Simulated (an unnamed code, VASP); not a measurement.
# TaS2 (armchair TaS2 ribbon N=5 bare edges) in two plane-wave programs, part 2 of 2

Aim: how closely do two programs agree when they are given the same cell, functional and k mesh? Of the first pair: The structure shown is the start of the unnamed-code relaxation below; VASP solves that cell, so the two are compared at the walk's first step.

VASP 6.6.1 and the unnamed code.

So far: The structure; the unnamed code: relaxation, PBE.

## (3) VASP: single point, PBE, start cell, pair 1

Level of this step: PBE, zero-moment start; plane waves and PAW (Ta_pv, S) (VASP).

The same cell, functional, mesh and smearing now go to VASP, with its own data sets.

Lines of VASP's logs that name or quote its potential files are left out.

INCAR

```
SYSTEM = TaS2
PREC = Accurate
ENCUT = 400
EDIFF = 1E-06
NELM = 200
ISMEAR = -1
SIGMA = 0.05
LREAL = .FALSE.
ALGO = Normal
GGA = PE
NBANDS = 80
ISPIN = 2
MAGMOM = -0 -0 -0 -0 -0 -0 -0 0 0 -0 -0 -0 -0 -0 -0
LASPH = .TRUE.
LMAXMIX = 4
LORBIT = 11
LWAVE = .FALSE.
LCHARG = .FALSE.
ISIF = 2
GGA_COMPAT = .FALSE.
KPAR = 4
```

POSCAR

```
TaS2
1.0
   13.6800000000      0.0000000000      0.0000000000
    0.0000000000     10.1400000000      0.0000000000
    0.0000000000      0.0000000000      5.7850500000
Ta S
5 10
Direct
    0.2558479532      0.5000000000      0.0000000000
    0.5000000000      0.5000000000      0.0000000000
    0.7441520468      0.5000000000      0.0000000000
    0.3779239766      0.5000000000      0.5000000000
    0.6220760234      0.5000000000      0.5000000000
    0.2558479532      0.6548323471      0.3333333333
    0.2558479532      0.3451676529      0.3333333333
    0.5000000000      0.6548323471      0.3333333333
    0.5000000000      0.3451676529      0.3333333333
    0.7441520468      0.6548323471      0.3333333333
    0.7441520468      0.3451676529      0.3333333333
    0.3779239766      0.6548323471      0.8333333333
    0.3779239766      0.3451676529      0.8333333333
    0.6220760234      0.6548323471      0.8333333333
    0.6220760234      0.3451676529      0.8333333333
```

KPOINTS

```
Automatic mesh
0
Gamma
1 1 14
0 0 0
```

PAW data sets: Ta_pv and S (PBE family, release 64).

On the command line:

```
mpirun -np 4 vasp_std
```

Numbers of over 12 decimals in the logs are rounded to 6 here.

The program printed:

```text
[banner, memory and clock lines left out]
running    4 mpi-ranks, on    1 nodes
 distrk:  each k-point on    1 cores,    4 groups
 distr:  one band on    1 cores,    1 groups

 POSCAR found type information on POSCAR TaS
 POSCAR found :  2 types and      15 ions
 LDA part: xc-table for (Slater+PW92), standard interpolation
 POSCAR, INCAR and KPOINTS ok, starting setup
 FFT: planning ... GRIDC
 FFT: planning ... GRID_SOFT
 FFT: planning ... GRID
 WAVECAR not read
 entering main loop
       N       E                     dE             d eps       ncg     rms          rms(c)
DAV:   1     0.753998851349E+03    0.75400E+03   -0.45826E+04  3072   0.942E+02
DAV:   2    -0.350803467096E+02   -0.78908E+03   -0.75907E+03  3360   0.232E+02
DAV:   3    -0.119607446429E+03   -0.84527E+02   -0.83526E+02  3144   0.725E+01
DAV:   4    -0.122324972714E+03   -0.27175E+01   -0.26973E+01  3304   0.139E+01
DAV:   5    -0.122413169456E+03   -0.88197E-01   -0.88009E-01  3528   0.249E+00    0.387E+01
DAV:   6    -0.110416180776E+03    0.11997E+02   -0.38837E+01  3104   0.205E+01    0.219E+01
DAV:   7    -0.111611750705E+03   -0.11956E+01   -0.30051E+01  3368   0.145E+01    0.130E+01
DAV:   8    -0.108906251358E+03    0.27055E+01   -0.79355E+00  3240   0.784E+00    0.432E+00
DAV:   9    -0.108690450713E+03    0.21580E+00   -0.12904E+00  3064   0.376E+00    0.213E+00
DAV:  10    -0.108669726780E+03    0.20724E-01   -0.18503E-01  3168   0.139E+00    0.949E-01
DAV:  11    -0.108672145328E+03   -0.24185E-02   -0.32575E-02  3168   0.624E-01    0.540E-01
DAV:  12    -0.108674347987E+03   -0.22027E-02   -0.11906E-02  3080   0.374E-01    0.284E-01
DAV:  13    -0.108675175522E+03   -0.82753E-03   -0.16042E-03  3072   0.156E-01    0.173E-01
DAV:  14    -0.108677120741E+03   -0.19452E-02   -0.13662E-03  2920   0.989E-02    0.823E-02
DAV:  15    -0.108677739439E+03   -0.61870E-03   -0.39604E-04  2960   0.737E-02    0.481E-02
DAV:  16    -0.108677899068E+03   -0.15963E-03   -0.67322E-05  3296   0.302E-02    0.325E-02
DAV:  17    -0.108678161881E+03   -0.26281E-03   -0.83039E-05  2896   0.247E-02    0.179E-02
DAV:  18    -0.108678203575E+03   -0.41694E-04   -0.15321E-05  3168   0.104E-02    0.115E-02
DAV:  19    -0.108678233761E+03   -0.30186E-04   -0.28196E-06  2656   0.568E-03    0.562E-03
DAV:  20    -0.108678287159E+03   -0.53398E-04   -0.36702E-06  2752   0.432E-03    0.484E-03
DAV:  21    -0.108678308902E+03   -0.21743E-04   -0.11165E-06  2416   0.216E-03    0.377E-03
DAV:  22    -0.108678325493E+03   -0.16591E-04   -0.18906E-06  2432   0.237E-03    0.212E-03
DAV:  23    -0.108678328406E+03   -0.29130E-05   -0.46797E-07  2384   0.140E-03    0.961E-04
DAV:  24    -0.108678328767E+03   -0.36089E-06   -0.89317E-08  1896   0.718E-04
   1 F= -.10867833E+03 E0= -.10864237E+03  d E =-.719079E-01  mag=    -0.0000
```

Parts of OUTCAR (step 3):

```text
ion  position               nearest neighbor table
   1  0.256  0.500  0.000-  12 2.49  13 2.49   6 2.49   7 2.49   2 3.34   4 3.34   4 3.34
   2  0.500  0.500  0.000-  12 2.49  13 2.49  14 2.49  15 2.49   8 2.49   9 2.49   1 3.34   3 3.34
                             4 3.34   5 3.34   4 3.34   5 3.34
   3  0.744  0.500  0.000-  14 2.49  15 2.49  10 2.49  11 2.49   2 3.34   5 3.34   5 3.34
   4  0.378  0.500  0.500-   6 2.49   7 2.49   8 2.49   9 2.49  12 2.49  13 2.49   5 3.34   2 3.34
                             1 3.34   1 3.34   2 3.34
   5  0.622  0.500  0.500-   8 2.49   9 2.49  10 2.49  11 2.49  14 2.49  15 2.49   4 3.34   3 3.34
                             2 3.34   2 3.34   3 3.34
   6  0.256  0.655  0.333-   4 2.49   1 2.49
   7  0.256  0.345  0.333-   4 2.49   1 2.49
   8  0.500  0.655  0.333-   4 2.49   5 2.49   2 2.49
   9  0.500  0.345  0.333-   4 2.49   5 2.49   2 2.49
  10  0.744  0.655  0.333-   5 2.49   3 2.49
  11  0.744  0.345  0.333-   5 2.49   3 2.49
  12  0.378  0.655  0.833-   1 2.49   2 2.49   4 2.49
  13  0.378  0.345  0.833-   1 2.49   2 2.49   4 2.49
  14  0.622  0.655  0.833-   2 2.49   3 2.49   5 2.49
  15  0.622  0.345  0.833-   2 2.49   3 2.49   5 2.49

  LATTYP: Found a simple orthorhombic cell.
 ALAT       =     5.7850500000
 B/A-ratio  =     1.7527938393
 C/A-ratio  =     2.3647159489

 Subroutine GETGRP returns: Found  4 space group operations
 (whereof  4 operations were pure point group operations)

The static configuration has the point symmetry C_2v.

 Found      8 irreducible k-points:

   k-points           NKPTS =      8   k-points in BZ     NKDIM =      8   number of bands    NBANDS=     80

   dimension x,y,z NGX =    90 NGY =   70 NGZ =   40
   dimension x,y,z NGXF=   180 NGYF=  140 NGZF=   80

   ENCUT  =  400.0 eV  29.40 Ry    5.42 a.u.  22.31 16.54  9.43*2*pi/ulx,y,z

   NELECT =     115.0000    total number of electrons

 k-points in reciprocal lattice and weights: Automatic mesh
   0.00000000  0.00000000  0.00000000       0.071
   0.00000000  0.00000000  0.07142857       0.143
   0.00000000  0.00000000  0.14285714       0.143
   0.00000000  0.00000000  0.21428571       0.143
   0.00000000  0.00000000  0.28571429       0.143
   0.00000000  0.00000000  0.35714286       0.143
   0.00000000  0.00000000  0.42857143       0.143
   0.00000000  0.00000000  0.50000000       0.071

 average (electrostatic) potential at core
       1 -45.4678       2 -44.5994       3 -45.4678       4 -44.7246       5 -44.7246
       6 -92.2118       7 -92.2118       8 -92.6428       9 -92.6428      10 -92.2118
      11 -92.2118      12 -92.9754      13 -92.9754      14 -92.9754      15 -92.9754

 E-fermi :  -1.4721

 spin component 1
 k-point     1 :       0.0000    0.0000    0.0000
  band No.  band energies     occupation
    ...
     53      -2.9236      1.00000
     54      -1.8338      0.99928
     55      -1.6948      0.98850
     56      -1.6455      0.96976
     57      -1.5734      0.88341
     58      -1.3675      0.10995
     59      -1.0152      0.00011
     60      -0.8472      0.00000
     61      -0.6638      0.00000
     62      -0.6008      0.00000
    ...

 k-point     2 :       0.0000    0.0000    0.0714
  band No.  band energies     occupation
    ...
     53      -2.9296      1.00000
     54      -1.8361      0.99931
     55      -1.7197      0.99298
     56      -1.6402      0.96650
     57      -1.6149      0.94559
     58      -1.3743      0.12389
     59      -0.9905      0.00007
     60      -0.8602      0.00000
     61      -0.6554      0.00000
     62      -0.6439      0.00000
    ...

 k-point     3 :       0.0000    0.0000    0.1429
  band No.  band energies     occupation
    ...
     53      -2.9367      1.00000
     54      -1.8450      0.99942
     55      -1.7783      0.99781
     56      -1.7087      0.99126
     57      -1.6246      0.95476
     58      -1.4072      0.21461
     59      -0.9891      0.00006
     60      -0.8953      0.00001
     61      -0.6779      0.00000
     62      -0.6257      0.00000
    ...

 k-point     4 :       0.0000    0.0000    0.2143
  band No.  band energies     occupation
    ...
     54      -1.8628      0.99960
     55      -1.8426      0.99940
     56      -1.8132      0.99891
     57      -1.6019      0.93059
     58      -1.4756      0.51753
     59      -1.0728      0.00034
     60      -0.9461      0.00003
     61      -0.6100      0.00000
     62      -0.5727      0.00000
     63      -0.3209      0.00000
    ...

 k-point     5 :       0.0000    0.0000    0.2857
  band No.  band energies     occupation
    ...
     54      -1.9074      0.99983
     55      -1.8928      0.99978
     56      -1.8864      0.99975
     57      -1.5797      0.89584
     58      -1.5672      0.87020
     59      -1.1609      0.00198
     60      -1.0058      0.00009
     61      -0.5082      0.00000
     62      -0.5067      0.00000
     63      -0.3419      0.00000
    ...

 k-point     6 :       0.0000    0.0000    0.3571
  band No.  band energies     occupation
    ...
     54      -1.9822      0.99996
     55      -1.9199      0.99987
     56      -1.9080      0.99984
     57      -1.6637      0.97881
     58      -1.5645      0.86389
     59      -1.2140      0.00569
     60      -1.0642      0.00029
     61      -0.4491      0.00000
     62      -0.4115      0.00000
     63      -0.3495      0.00000
    ...

  Total      -10.1542898     -3.8489091    -15.4477783      0.0000000      0.0000000      0.0000000
  in kB      -20.2735109     -7.6845258    -30.8422065      0.0000000      0.0000000      0.0000000
  external PRESSURE =     -19.6000811 kB  Pullay stress =       0.0000000 kB

  energy-cutoff  :      400.00
  volume of cell :      802.47
      direct lattice vectors                 reciprocal lattice vectors
    13.680000000  0.000000000  0.000000000     0.073099415  0.000000000  0.000000000
     0.000000000 10.140000000  0.000000000     0.000000000  0.098619329  0.000000000
     0.000000000  0.000000000  5.785050000     0.000000000  0.000000000  0.172859353

 POSITION                                       TOTAL-FORCE (eV/Angst)
 -----------------------------------------------------------------------------------
      3.50000      5.07000      0.00000         2.802547      0.000000      2.863871
      6.84000      5.07000      0.00000         0.000000      0.000000      0.936441
     10.18000      5.07000      0.00000        -2.802547      0.000000      2.863871
      5.17000      5.07000      2.89253        -0.419644      0.000000     -1.402893
      8.51000      5.07000      2.89253         0.419644      0.000000     -1.402893
      3.50000      6.64000      1.92835        -0.117163     -0.392754     -0.988665
      3.50000      3.50000      1.92835        -0.117163      0.392754     -0.988665
      6.84000      6.64000      1.92835         0.000000     -0.030410      0.034295
      6.84000      3.50000      1.92835         0.000000      0.030410      0.034295
     10.18000      6.64000      1.92835         0.117163     -0.392754     -0.988665
     10.18000      3.50000      1.92835         0.117163      0.392754     -0.988665
      5.17000      6.64000      4.82087        -0.850908     -0.244939      0.006917
      5.17000      3.50000      4.82087        -0.850908      0.244939      0.006917
      8.51000      6.64000      4.82087         0.850908     -0.244939      0.006917
      8.51000      3.50000      4.82087         0.850908      0.244939      0.006917
 -----------------------------------------------------------------------------------
    total drift:                               -0.000000     -0.000000     -0.002078

  FREE ENERGIE OF THE ION-ELECTRON SYSTEM (eV)
  ---------------------------------------------------
  free  energy   TOTEN  =      -108.6783287671 eV

  energy  without entropy=     -108.6064208625  energy(sigma->0) =     -108.64237481

 total charge
# of ion       s       p       d       tot
------------------------------------------
    1        0.295   6.083   2.263   8.641
    2        0.290   6.198   2.289   8.777
    3        0.295   6.083   2.263   8.641
    4        0.297   6.202   2.245   8.743
    5        0.297   6.202   2.245   8.743
    6        1.352   2.338   0.000   3.690
    7        1.352   2.338   0.000   3.690
    8        1.354   2.373   0.000   3.727
    9        1.354   2.373   0.000   3.727
   10        1.352   2.338   0.000   3.690
   11        1.352   2.338   0.000   3.690
   12        1.353   2.364   0.000   3.716
   13        1.353   2.364   0.000   3.716
   14        1.353   2.364   0.000   3.716
   15        1.353   2.364   0.000   3.716
--------------------------------------------------
tot         15.000  54.322  11.304  80.626

 magnetization (x)
# of ion       s       p       d       tot
------------------------------------------
    1        0.000   0.000   0.000   0.000
    2       -0.000  -0.000  -0.000  -0.000
    3        0.000   0.000   0.000   0.000
    4       -0.000  -0.000  -0.000  -0.000
    5       -0.000  -0.000  -0.000  -0.000
    6       -0.000  -0.000   0.000  -0.000
    7       -0.000  -0.000   0.000  -0.000
    8        0.000  -0.000   0.000  -0.000
    9        0.000  -0.000   0.000  -0.000
   10       -0.000  -0.000   0.000  -0.000
   11       -0.000  -0.000   0.000  -0.000
   12        0.000  -0.000   0.000  -0.000
   13        0.000  -0.000   0.000  -0.000
   14        0.000  -0.000   0.000  -0.000
   15        0.000  -0.000   0.000  -0.000
--------------------------------------------------
tot          0.000  -0.000   0.000  -0.000

[... 6 further parts left out ...]
```

This run allows spin, but its moments start at zero, where symmetry between the spins tends to hold them. Its electron count is odd, so without a moment it is a metal by construction.

## (4) Differences

Known differences besides the potentials themselves: the data sets hold 125 valence electrons in the unnamed code (on its default PAW (the set named soft_2) files) and 115 in VASP; the cutoff is 420 eV in the unnamed code and 400 eV in VASP. Total energies have different zeros and are not compared.

Forces on 8 of the 15 atoms, those with the largest forces and the largest differences (eV/Å; atoms numbered as in POSCAR):

```tsv
atom	unnamed code x, y, z	VASP x, y, z
Ta1	2.813, 0.000, 2.861	2.803, 0.000, 2.864
Ta2	0.000, 0.000, 0.929	0.000, 0.000, 0.936
Ta3	-2.813, 0.000, 2.861	-2.803, 0.000, 2.864
Ta4	-0.416, 0.000, -1.398	-0.420, 0.000, -1.403
Ta5	0.416, 0.000, -1.398	0.420, 0.000, -1.403
S6	-0.118, -0.397, -0.986	-0.117, -0.393, -0.989
S7	-0.118, 0.397, -0.986	-0.117, 0.393, -0.989
S11	0.118, 0.397, -0.986	0.117, 0.393, -0.989
```

The forces differ by 3.6 meV/Å r.m.s., which is 0.4 % of the r.m.s. force of 1.000 eV/Å (both taken over all components). Moments aren't recorded for both runs of this pair, so they may hold unlike magnetic states.

## (5) the unnamed code: relaxation, PBE

This run makes the geometry at which the two programs are then compared.

The structure compared here is the end of the unnamed-code relaxation.

This is the run of step 2 again, met here at its other cell.

## (6) VASP: single point, PBE, cell relaxed in part, pair 2

The same cell, functional, mesh and smearing now go to VASP, with its own data sets.

Edit INCAR of step 3 so:

```diff
@@ -2,3 +2,3 @@
 PREC = Accurate
-ENCUT = 400
+ENCUT = 500
 EDIFF = 1E-06
```

POSCAR

```
TaS2
1.0
   13.6800000000      0.0000000000      0.0000000000
    0.0000000000     10.1400000000      0.0000000000
    0.0000000000      0.0000000000      5.7864412976
Ta S
5 10
Direct
    0.2766347949      0.5000000000      0.0572132408
    0.5000000000      0.5000000000      0.0074186826
    0.7233652051      0.5000000000      0.0572132408
    0.3762252239      0.5000000000      0.4855412803
    0.6237747761      0.5000000000      0.4855412803
    0.2602842550      0.6689191296      0.3217872076
    0.2602842550      0.3310808704      0.3217872076
    0.5000000000      0.6541316190      0.3322494786
    0.5000000000      0.3458683810      0.3322494786
    0.7397157450      0.6689191296      0.3217872076
    0.7397157450      0.3310808704      0.3217872076
    0.3755129262      0.6542933464      0.8221894544
    0.3755129262      0.3457066536      0.8221894544
    0.6244870738      0.6542933464      0.8221894544
    0.6244870738      0.3457066536      0.8221894544
```

KPOINTS is that of step 3.

On the command line:

```
mpirun -np 4 vasp_std
```

The program printed:

```text
[... set-up lines as in an earlier step ...]
 entering main loop
       N       E                     dE             d eps       ncg     rms          rms(c)
DAV:   1     0.849707062646E+03    0.84971E+03   -0.50274E+04  3072   0.112E+03
DAV:   2    -0.229915851858E+02   -0.87270E+03   -0.83777E+03  3304   0.249E+02
DAV:   3    -0.118619048245E+03   -0.95627E+02   -0.94454E+02  3136   0.781E+01
DAV:   4    -0.121791099715E+03   -0.31721E+01   -0.31473E+01  3184   0.154E+01
[...]
DAV:  20    -0.111054223315E+03   -0.20696E-04   -0.14712E-06  2576   0.336E-03    0.195E-03
DAV:  21    -0.111054239845E+03   -0.16530E-04   -0.24132E-06  2608   0.260E-03    0.167E-03
DAV:  22    -0.111054240772E+03   -0.92661E-06   -0.13290E-07  2288   0.849E-04
   1 F= -.11105424E+03 E0= -.11103259E+03  d E =-.433020E-01  mag=    -0.0000
```

Parts of OUTCAR (step 6):

```text
  Total       -0.0923118      0.2567615     -0.1544982      0.0000000      0.0000000      0.0000000
  in kB       -0.1842605      0.5125130     -0.3083886      0.0000000      0.0000000      0.0000000
  external PRESSURE =       0.0066213 kB  Pullay stress =       0.0000000 kB

 POSITION                                       TOTAL-FORCE (eV/Angst)
 -----------------------------------------------------------------------------------
      3.78436      5.07000      0.33106        -0.000463      0.000000     -0.001667
      6.84000      5.07000      0.04293         0.000000      0.000000     -0.003837
      9.89564      5.07000      0.33106         0.000463     -0.000000     -0.001667
      5.14676      5.07000      2.80956         0.007255      0.000000      0.003994
      8.53324      5.07000      2.80956        -0.007255      0.000000      0.003994
      3.56069      6.78284      1.86200        -0.006571      0.005398      0.002696
      3.56069      3.35716      1.86200        -0.006571     -0.005398      0.002696
      6.84000      6.63289      1.92254         0.000000     -0.003695      0.001315
      6.84000      3.50711      1.92254         0.000000      0.003695      0.001315
     10.11931      6.78284      1.86200         0.006571      0.005398      0.002696
     10.11931      3.35716      1.86200         0.006571     -0.005398      0.002696
      5.13702      6.63453      4.75755         0.004773      0.004462     -0.003558
      5.13702      3.50547      4.75755         0.004773     -0.004462     -0.003558
      8.54298      6.63453      4.75755        -0.004773      0.004462     -0.003558
      8.54298      3.50547      4.75755        -0.004773     -0.004462     -0.003558
 -----------------------------------------------------------------------------------
    total drift:                                0.000000     -0.000000      0.000628

  FREE ENERGIE OF THE ION-ELECTRON SYSTEM (eV)
  ---------------------------------------------------
  free  energy   TOTEN  =      -111.0542407716 eV

  energy  without entropy=     -111.0109387914  energy(sigma->0) =     -111.03258978

 magnetization (x)
# of ion       s       p       d       tot
------------------------------------------
    1       -0.000  -0.000   0.000   0.000
    2        0.000  -0.000  -0.000  -0.000
    3       -0.000  -0.000   0.000   0.000
    4        0.000  -0.000   0.000   0.000
    5        0.000  -0.000   0.000   0.000
    6       -0.000   0.000   0.000   0.000
    7       -0.000   0.000   0.000   0.000
    8       -0.000   0.000   0.000   0.000
    9       -0.000   0.000   0.000   0.000
   10       -0.000   0.000   0.000   0.000
   11       -0.000   0.000   0.000   0.000
   12       -0.000   0.000   0.000   0.000
   13       -0.000   0.000   0.000   0.000
   14       -0.000   0.000   0.000   0.000
   15       -0.000   0.000   0.000   0.000
--------------------------------------------------
tot         -0.000   0.000   0.000   0.000

[... 1 part as in an earlier step ...]

[... 2 further parts left out ...]
[key lines of the parts left out:]
E-fermi :  -1.6458
```

## (7) Comparison

What differs besides the data sets and the points named for the pairs above, as far as they apply: the data sets hold 125 valence electrons in the unnamed code (on its default PAW (the set named soft_2) files) and 115 in VASP; the cutoff is 420 eV in the unnamed code and 500 eV in VASP; the unnamed code's pressure holds a Pulay correction, VASP's none. Total energies have different zeros and are not compared.

Compared:

```tsv
quantity	unnamed code	VASP	difference
pressure (GPa)	0.02	0.00	+0.02
```

The largest component of a force difference here is 6 meV/Å.

## (8) Outcome

- r.m.s. force difference (single point, PBE, start cell, pair 1): 0.36 % of the r.m.s. force
- difference in pressure (single point, PBE, cell relaxed in part, pair 2): 0.019 GPa

The r.m.s. force difference is 0.36 % of the r.m.s. force (single point, PBE, start cell, pair 1), within the 3 % picked in this series as the mark of a large difference. The data sets hold unlike numbers of valence electrons (125 in the unnamed code and 115 in VASP), so part of the differences may come from the potentials. How closely two codes agree says nothing of how well the functional describes the real material.

[Lines on the potential files, build, host, timing and source positions are cut from VASP's logs without a mark.]

[Logs are printed without paths, hosts, clocks, repeated set-up lines and the standing remarks that a program may print on its own settings, such as how far it seeks lower states.]

[Hosts, paths, dates, database ids (printed as entryN), source tags and the programs' standing remarks are cut or masked in the printed files.]

[VASP runs that did not converge can be left out without a line of their own.]
